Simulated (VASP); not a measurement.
**Mg3As2: phonons with PBE+TS**

The system is Mg3As2.

```
Mg As
1.0
     4.92179    0.00000    0.00000
     0.00000    4.92179    0.00000
     0.00000    0.00000    4.92179
Mg As
3 2
Direct
  0.50000 0.00000 0.00000
  0.00000 0.50000 0.00000
  0.00000 0.00000 0.50000
  0.50000 0.50000 0.50000
  0.00000 0.00000 0.00000
```

The cell was built by a generator and needn't be a form met in nature.

* Program: VASP 6.6.1
* Task: phonons
* Functional: PBE
* Dispersion: TS
* Potentials or basis: VASP PAW PBE potentials, release 64 (Mg, As)
* Cutoff: 600 eV
* k mesh: 5 × 5 × 5
* Occupations: methfessel-paxton, width 0.1 eV
* Spin: no spin polarisation
* Further INCAR settings: ALGO = Normal; EDIFF = 1e-08; IBRION = 6; POTIM = 0.015; NSW = 1

| Property | Result |
| --- | --- |
| Relaxed volume | 22.59 Å³/atom |
| Relaxed cell | a = 4.834 Å, b = 4.834 Å, c = 4.834 Å, α = 90.00°, β = 90.00°, γ = 90.00° |
| Space group after relaxing (to 0.05 Å) | Pm-3m (No. 221) |
| Hirshfeld charges | Mg +0.23; As -0.35, -0.34 e |
| Highest phonon frequency at Γ, LO-TO splitting left out | 477 cm⁻¹ |
| Most unstable mode | 179i cm⁻¹ |
| Dispersion energy per atom | -0.301 eV |

Step by step:
| step | energy change (eV) | largest force (eV/Å) | pressure (GPa) | volume (Å³) |
| --- | --- | --- | --- | --- |
| 1 | 0.0000 | 0.0000 | -2.38 | 119.23 |
| 2 | -0.0426 | 0.0000 | -0.11 | 113.21 |
| 3 | -0.0422 | 0.0000 | 0.08 | 112.76 |
| 4 | -0.0424 | 0.0000 | 0.00 | 112.95 |

Final structure:
```
Mg As
1.0
     4.83384    0.00000    0.00000
     0.00000    4.83384    0.00000
     0.00000    0.00000    4.83384
Mg As
3 2
Direct
  0.50000 0.00000 0.00000
  0.00000 0.50000 0.00000
  0.00000 0.00000 0.50000
  0.50000 0.50000 0.50000
  0.00000 0.00000 0.00000
```

Phonon frequencies in cm⁻¹ (negative: imaginary):
| q point | frequencies |
| --- | --- |
| (0.000, 0.000, 0.000) | -179 -179 -179 -165 -165 -165 0 0 0 52 52 52 477 477 477 |

Run time: 2.5 min on 1 thread of Intel(R) Xeon(R) 6975P-C (Granite Rapids), on a shared host, peak memory 0.29 GiB.

Caveat: some modes are imaginary.
